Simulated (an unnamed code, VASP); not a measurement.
# Mg (Mg strained to the junction's net): VASP beside the unnamed code

Aim: how closely do two programs agree when they are given the same cell, functional and k mesh? The structure shown is the end of the unnamed-code relaxation below.

Main program and level: unnamed code; plane waves, with VASP 6.6.1 beside it; PBE with D3(BJ).

### 1. Starting point

It takes space group P6_3/mmc (No. 194, hexagonal). The conventional cell has a = 3.170 Å, b = 3.170 Å, c = 5.050 Å, α = 90.00°, β = 90.00°, γ = 120.00°. Nearest to Mg lie 12 Mg at 3.12 to 3.17 Å.

As a file:

```cif
data_structure
_symmetry_space_group_name_H-M 'P 1'
_symmetry_Int_Tables_number 1
_cell_length_a 3.1700
_cell_length_b 3.1700
_cell_length_c 5.0498
_cell_angle_alpha 90.000
_cell_angle_beta 90.000
_cell_angle_gamma 120.000
_cell_volume 43.95
loop_
_atom_site_label
_atom_site_type_symbol
_atom_site_fract_x
_atom_site_fract_y
_atom_site_fract_z
_atom_site_occupancy
Mg1 Mg 0.00000 0.00000 0.00000 1
Mg2 Mg 0.33333 0.66667 0.50000 1
```

### 2. The unnamed code: relaxation, PBE with D3(BJ)

The unnamed code runs on its default PAW (the set named soft_2) files.

This run makes the geometry at which the two programs are then compared.

input.yaml reads:

```yaml
crystal:
  lattice:
    - [3.17, 0.0, 0.0]
    - [-1.585, 2.74530053, 0.0]
    - [0.0, 0.0, 5.2127774295]
  atoms:
    - { symbol: Mg, position: [0.0, 0.0, 0.0] }
    - { symbol: Mg, position: [0.3333333333, 0.6666666667, 0.5] }
kpoints:
  mp_grid: { grid: [12, 12, 6] }
scf:
  occupations: { method: fermi_dirac, width: 0.1 }
  max_iter: 150
hamiltonian:
  xc: pbe
  dispersion: d3bj
relax:
  f_tol: 0.01
  max_steps: 40
  cell: { fix: [a, b, angles] }
```

Launch:

```
dft run input.yaml --threads 4 --pin off --max-ram 12288MiB --backend cpu --events-out ev --progress --plain --runs-dir out
```

Numbers of over 12 decimals in the logs are rounded to 6 here.

The program printed:

```text
Engine: dft, x86_64-unknown-linux-gnu
Pseudopotentials: kind: paw
Pseudopotential: Mg, paw, valence charge 10, recommended cutoff 420 eV (normal), Mg.paw
Functional definition: PBE
  parameter kappa = 0.804
  parameter beta = 0.066725
  exchange = pbe_x(kappa = kappa, mu = beta*pi^2/3)
  correlation = pbe_c(beta = beta)
Crystal: 2 atoms, lattice volume = 45.365 Å³
Basis set: ecut = 420 eV, 893 PW (Γ), exchange–correlation on 48×48×72 points (8 copies of the dense FFT grid, shifted against one another)
Bands: 14, of which v1, the nominal top of the filled ones, is band 10 counted from 1 (9 counted from 0)
Symmetry: 24 space group operations
Space group: P63/mmc (ITA 194), of the structure as read, at distance tolerance 3.6e-5 Å
k-points: 76 of 864
Non-local potential: Mg, projectors of the file, l = 0: 3, l = 1: 2, l = 2: 1
PAW form: soft (Blöchl's): semilocal exchange-correlation on the pseudo side does not see the compensation charge
PAW one-centre angular grid: Mg, 110 points (default); XC on 64 Gauss nodes
Initial density: superposition of atomic densities (neutral atoms: chi_scale 0, normalization atom), corrected by the library's trained network
Initial wavefunctions: pseudopotential atomic-orbital guess
Functional: x = pbe(κ = 0.804, μ = 0.219515), c = pbe(β = 0.066725)
SCF iter   1: F=—  HF=-3848.193284 eV  |F-HF|=—  |Δ(HF+E_count)|=         —  Δρ=8.14e-4  dr2=3.40e-4  ethr=1.77e-3  ⟨swp⟩=5.0  Hψ=5335  notcnv=0
preconditioner: auto → none  [metal: Δε(μ)=0.214 eV  Ē_g=6.965 eV  σ=0.100 eV  W_gap=0.41  n_scr=8 (ndim 8)  ℏωp=11.0 eV  f_vac=0.000  D(μ)=0.83/eV (n_scr^D=2)  sad-step TF]
SCF iter   2: F=—  HF=-3848.192916 eV  |F-HF|=—  |Δ(HF+E_count)|=   3.67e-4  Δρ=5.19e-4  dr2=1.37e-4  ethr=1.70e-6  ⟨swp⟩=2.0  Hψ=2243  notcnv=0
SCF iter   3: F=—  HF=-3848.192932 eV  |F-HF|=—  |Δ(HF+E_count)|=   1.52e-5  Δρ=2.37e-4  dr2=1.37e-5  ethr=6.86e-7  ⟨swp⟩=2.0  Hψ=1833  notcnv=0
SCF iter   4: F=—  HF=-3848.192948 eV  |F-HF|=—  |Δ(HF+E_count)|=   1.61e-5  Δρ=9.55e-5  dr2=2.08e-6  ethr=6.83e-8  ⟨swp⟩=2.6  Hψ=1968  notcnv=0
iter 5 did not close the SCF: its close was put off for the readings that it lacked (scf_convergence_deferred on its scf_iter line)
SCF iter   5: F=-3848.192946 eV  HF=-3848.192946 eV  |F-HF|=7.12e-9  |Δ(HF+E_count)|=   1.73e-6  Δρ=5.31e-6  dr2=5.97e-9  ethr=1.04e-8  ⟨swp⟩=2.0  Hψ=1703  notcnv=0
SCF iter   6: F=-3848.192946 eV  HF=-3848.192946 eV  |F-HF|=6.59e-10  |Δ(HF+E_count)|=   7.60e-9  Δρ=1.77e-6  dr2=6.54e-10  ethr=2.98e-11  ⟨swp⟩=2.0  Hψ=3772  notcnv=0
SCF 1 converged in 6 iterations: F = -3848.192946 eV  dr2 = 6.54e-10
  greatest PAW one-centre occupation: 1.000 electrons in one spin orbital (limit 2), on the Mg atom at site 1 (counted from 0), in its partial waves of l = 0
relax step   1: F+E_penalty+E_count = -3848.19294607 eV  Δ(F+E_penalty+E_count) = +0.000e0 eV  max|allowed force component| = 0.000e0 eV/Å  Δτ_max = 0.0000 Å  P = -1.553 GPa  Ω = 45.365 Å³  fix = [a, b, alpha, beta, gamma]  reactions: a -1.064, b -1.064 GPa  (6 SCF iters, dr2 threshold 1.00e-7 eV, accepted)
[...]
relax step   2: F+E_penalty+E_count = -3848.20356364 eV  Δ(F+E_penalty+E_count) = -1.062e-2 eV  max|allowed force component| = 6.476e-17 eV/Å  Δτ_max = 0.0000 Å  P = -0.716 GPa  Ω = 44.288 Å³  energy of the carried Pulay correction = +2.212e-5 eV  fix = [a, b, alpha, beta, gamma]  reactions: a -0.768, b -0.768 GPa  (3 SCF iters, dr2 threshold 2.00e-7 eV, accepted)
[...]
relax step   3: F+E_penalty+E_count = -3848.20420745 eV  Δ(F+E_penalty+E_count) = -6.438e-4 eV  max|allowed force component| = 1.850e-17 eV/Å  Δτ_max = 0.0000 Å  P = -0.418 GPa  Ω = 43.946 Å³  energy of the carried Pulay correction = +2.926e-5 eV  fix = [a, b, alpha, beta, gamma]  reactions: a -0.635, b -0.635 GPa  (3 SCF iters, dr2 threshold 2.00e-7 eV, accepted)
[...]
relax step   4: F+E_penalty+E_count = -3848.20417412 eV  Δ(F+E_penalty+E_count) = +3.333e-5 eV  max|allowed force component| = 4.626e-18 eV/Å  Δτ_max = 0.0000 Å  P = -0.417 GPa  Ω = 43.946 Å³  fix = [a, b, alpha, beta, gamma]  reactions: a -0.634, b -0.634 GPa  stress off target by 1.61e-2 GPa on what of the cell is left free  SCF on the basis re-selected at this cell (its energy is not comparable with the rows above)  (4 SCF iters)
basis re-selected at this cell: Δ(F+E_penalty+E_count) = +3.333e-5 eV, ΔP = +0.001 GPa vs the last step (what re-selecting the basis moved, of the pressure what is left beyond the Pulay correction that the steps carried, after the strain that the cell walked since its last selection, with what the two solves' SCF thresholds leave and, on support functions, any second-order correction that the steps lacked; it is no m [...]
SCF converged after 4 iterations
Free energy (F): -3848.204174 eV
Harris-Foulkes:  -3848.204174 eV  (|F-HF|=0.00e0)
Internal energy: -3848.178962 eV  (E = F + TS)
E sigma→0 (E₀):  -3848.191568 eV
Entropy (-TS):   -0.025212 eV (-12.606 meV/atom)
Fermi energy:    5.981152 eV
--- Per-component energies (eV) ---
  E_band       = -706.836255
  E_kinetic    = 150.259205
  E_local      = -3206.403547  (includes V_loc(G=0)·N_el)
  E_nonlocal   = 191.373407
  E_hartree    = 1143.865839
  E_xc         = -57.188217
  E_vxc        = -73.790738  (∫ρ·V_xc dr)
  E_paw        = -584.802264  (= ΣΔE_a)
  E_vpaw       = -56.006207  (= ΣTr[D̂ρ^β])
  E_aug_tail   = -0.000006  (compensation charges beyond the density's cutoff)
  E_ewald      = -1484.690909
  E_disp       = -0.592470  (pairwise vdW)
  E_smearing   = -0.025212  (= −TS)
  E_closure    = 0.000000  (closes the sum)
  Σ components = -3848.204174   (vs F -3848.204174, Δ=0.00e0)
--- Forces (eV/Å), atoms counted from 1 ---
  atom   1  Mg    -0.00000000    -0.00000000     0.00000000
  atom   2  Mg    -0.00000000     0.00000000     0.00000000
  max |Σ_I F_I| component: 1.39e-17 eV/Å
--- Stress (GPa, compression-positive) ---
       -0.634225       0.000000       0.000000
        0.000000      -0.634225       0.000000
        0.000000       0.000000       0.016135
  P = ⅓ Tr σ = -0.4174 GPa (-4.174 kbar)
--- Relaxed structure (3 steps of the walk, 3 accepted, 1 SCFs on fresh bases) ---
  F+E_penalty+E_count = -3848.20417412 eV   max|allowed force component| = 4.626e-18 eV/Å   (the final SCF, on the basis selected at the relaxed cell)
  cell:  # Å, volume = 43.9461 Å³
    - [3.170000, 0, 0.0]
    - [-1.585000, 2.745301, 0.0]
    - [0.0, 0.0, 5.049768]
  atoms:
    - { symbol: Mg, position: [9.25185853962003e-18, -5.08852219630634e-17, 0.0] }
    - { symbol: Mg, position: [0.333333, 0.666667, 0.500000] }
```

Elapsed: 2.2 s, on 4 threads of AMD EPYC 9R14 (Zen 4), shared host; peak memory 0.4 GiB.

In the SCF lines HF is the Harris–Foulkes energy and dr2 the Hartree energy of the density residual, in eV; the loop may stop once dr2 is under the threshold and the program's other checks hold. Hψ counts applications of the Hamiltonian.

### 3. VASP: single point, PBE with D3(BJ)

The same cell, functional, mesh and smearing now go to VASP, with its own data sets.

Lines of VASP's logs that name or quote its potential files are left out.

INCAR reads:

```
SYSTEM = Mg
PREC = Accurate
ENCUT = 600
EDIFF = 1E-06
NELM = 120
ISMEAR = -1
SIGMA = 0.1
LREAL = .FALSE.
ALGO = Normal
GGA = PE
IVDW = 12
NBANDS = 8
LORBIT = 11
LWAVE = .FALSE.
LCHARG = .FALSE.
ISIF = 2
LASPH = .TRUE.
GGA_COMPAT = .FALSE.
```

POSCAR reads:

```
Mg
1.0
    3.1700000000      0.0000000000      0.0000000000
   -1.5850000000      2.7453005300      0.0000000000
    0.0000000000      0.0000000000      5.0497680905
Mg
2
Direct
    0.0000000000      0.0000000000      0.0000000000
    0.3333333333      0.6666666667      0.5000000000
```

KPOINTS reads:

```
Automatic mesh
0
Gamma
12 12 6
0 0 0
```

PAW data sets: Mg (PBE family, release 64).

Launch:

```
mpirun -np 1 vasp_std
```

The program printed:

```text
[banner, memory and clock lines left out]
running    1 mpi-ranks, on    1 nodes
 distrk:  each k-point on    1 cores,    1 groups
 distr:  one band on    1 cores,    1 groups

 POSCAR found type information on POSCAR Mg
 POSCAR found :  1 types and       2 ions
 LDA part: xc-table for (Slater+PW92), standard interpolation
 POSCAR, INCAR and KPOINTS ok, starting setup
 FFT: planning ... GRIDC
 FFT: planning ... GRID_SOFT
 FFT: planning ... GRID
 WAVECAR not read
 entering main loop
       N       E                     dE             d eps       ncg     rms          rms(c)
DAV:   1     0.615175824434E-01    0.61518E-01   -0.16424E+03  1216   0.403E+02
DAV:   2    -0.301887049220E+01   -0.30804E+01   -0.30182E+01  1656   0.253E+01
DAV:   3    -0.303487841044E+01   -0.16008E-01   -0.15986E-01  1640   0.238E+00
DAV:   4    -0.303492910726E+01   -0.50697E-04   -0.50696E-04  1720   0.106E-01
DAV:   5    -0.303492924379E+01   -0.13653E-06   -0.13656E-06  1624   0.425E-03    0.954E-01
DAV:   6    -0.302845401914E+01    0.64752E-02   -0.49907E-04  1496   0.205E-01    0.610E-01
DAV:   7    -0.302098944112E+01    0.74646E-02   -0.19193E-03  1288   0.353E-01    0.330E-02
DAV:   8    -0.302099896147E+01   -0.95204E-05   -0.13591E-05  1912   0.254E-02    0.725E-03
DAV:   9    -0.302099798799E+01    0.97348E-06   -0.11302E-06  1408   0.569E-03
   1 F= -.36133149E+01 E0= -.36007354E+01  d E =-.251590E-01
```

OUTCAR, selected parts (step 3):

```text
ion  position               nearest neighbor table
   1  0.000  0.000  0.000-   2 3.12   2 3.12   2 3.12   2 3.12   2 3.12   2 3.12
   2  0.333  0.667  0.500-   1 3.12   1 3.12   1 3.12   1 3.12   1 3.12   1 3.12

  LATTYP: Found a hexagonal cell.
 ALAT       =     3.1700000000
 C/A-ratio  =     1.5929867793

 Subroutine GETGRP returns: Found 24 space group operations
 (whereof 12 operations were pure point group operations)

The static configuration has the point symmetry D_3h.
 The point group associated with its full space group is D_6h.

 Found     76 irreducible k-points:

   k-points           NKPTS =     76   k-points in BZ     NKDIM =     76   number of bands    NBANDS=      8

   dimension x,y,z NGX =    28 NGY =   28 NGZ =   40
   dimension x,y,z NGXF=    56 NGYF=   56 NGZF=   80

   ENCUT  =  600.0 eV  44.10 Ry    6.64 a.u.   6.33  6.33 10.09*2*pi/ulx,y,z

   NELECT =       4.0000    total number of electrons

 k-points in reciprocal lattice and weights: Automatic mesh
   0.00000000  0.00000000  0.00000000       0.001
   0.08333333  0.00000000  0.00000000       0.007
   0.16666667  0.00000000  0.00000000       0.007
   0.25000000  0.00000000  0.00000000       0.007
   0.33333333 -0.00000000  0.00000000       0.007
   0.41666667  0.00000000  0.00000000       0.007
   0.50000000  0.00000000  0.00000000       0.003
   0.08333333  0.08333333  0.00000000       0.007
   0.16666667  0.08333333  0.00000000       0.014
[...]
0.33333333  0.25000000  0.50000000       0.014
   0.33333333  0.33333333  0.50000000       0.002

 average (electrostatic) potential at core
       1 -38.9265       2 -38.9265

 E-fermi :   2.8273

 k-point     1 :       0.0000    0.0000    0.0000
  band No.  band energies     occupation
      1      -4.2565      2.00000
      2       1.2137      2.00000
      3       1.8069      1.99993
      4      13.8563      0.00000
      5      13.8563      0.00000
      6      14.0145      0.00000
      7      14.0145      0.00000
      8      15.0258      0.00000

 k-point     2 :       0.0833    0.0000    0.0000
  band No.  band energies     occupation
      1      -4.1175      2.00000
      2       1.3399      2.00000
      3       1.9410      1.99972
      4      11.5784      0.00000
      5      12.6651      0.00000
      6      13.5079      0.00000
      7      15.3949      0.00000
      8      16.0664      0.00000

 k-point     3 :       0.1667    0.0000    0.0000
  band No.  band energies     occupation
      1      -3.7018      2.00000
      2       1.7185      1.99997
      3       2.3369      1.98527
      4       9.0231      0.00000
      5      11.6254      0.00000
      6      12.2637      0.00000
      7      13.9010      0.00000
      8      15.1126      0.00000

 Edisp (eV)   -0.59232

  Total      -0.20824    -0.20824    -0.03035     0.00000    -0.00000     0.00000
  in kB      -7.59201    -7.59201    -1.10647     0.00000    -0.00000     0.00000
  external pressure =       -5.43 kB  Pullay stress =        0.00 kB

  energy-cutoff  :      600.00
  volume of cell :       43.95
      direct lattice vectors                 reciprocal lattice vectors
     3.170000000  0.000000000  0.000000000     0.315457413  0.182129422  0.000000000
    -1.585000000  2.745300530  0.000000000     0.000000000  0.364258845  0.000000000
     0.000000000  0.000000000  5.049768090     0.000000000  0.000000000  0.198028896

 POSITION                                       TOTAL-FORCE (eV/Angst)
 -----------------------------------------------------------------------------------
      0.00000      0.00000      0.00000         0.000000      0.000000      0.000000
     -0.00000      1.83020      2.52488        -0.000000     -0.000000      0.000000
 -----------------------------------------------------------------------------------
    total drift:                               -0.000000      0.000000      0.000000

  FREE ENERGIE OF THE ION-ELECTRON SYSTEM (eV)
  ---------------------------------------------------
  free  energy   TOTEN  =        -3.6133149043 eV

  energy  without entropy=       -3.5881558594  energy(sigma->0) =       -3.60073538

 total charge
# of ion       s       p       d       tot
------------------------------------------
    1        0.211   0.134   0.013   0.357
    2        0.211   0.134   0.013   0.357
--------------------------------------------------
tot          0.421   0.268   0.025   0.714

[... 3 further parts left out ...]
```

Dispersion corrections of this kind ignore metallic screening and tend to overbind metals.

### 4. Differences

Known differences besides the potentials themselves: the data sets hold 20 valence electrons in the unnamed code (on its default PAW (the set named soft_2) files) and 4 in VASP; the cutoff is 420 eV in the unnamed code and 600 eV in VASP; the unnamed code's pressure holds a Pulay correction, VASP's none. Total energies have different zeros and are not compared.

Compared:

| quantity | unnamed code | VASP | difference |
| --- | --- | --- | --- |
| pressure (GPa) | -0.42 | -0.54 | +0.13 |

### 5. Results

```
difference in pressure (single point, PBE with D3(BJ)) : 0.13 GPa
```

**Reading.** The difference in pressure is 0.13 GPa (single point, PBE with D3(BJ)), within the 1 GPa picked in this series as the mark of a large difference. The data sets hold unlike numbers of valence electrons (20 in the unnamed code and 4 in VASP), so part of the differences may come from the potentials. How closely two codes agree says nothing of how well the functional describes the real material.

[Lines on the potential files, build, host, timing and source positions are cut from VASP's logs without a mark.]

[Logs are printed without paths, hosts, clocks, repeated set-up lines and the standing remarks that a program may print on its own settings, such as how far it seeks lower states.]

[Hosts, paths, dates, database ids (printed as entryN), source tags and the programs' standing remarks are cut or masked in the printed files.]

[VASP runs that did not converge can be left out without a line of their own.]
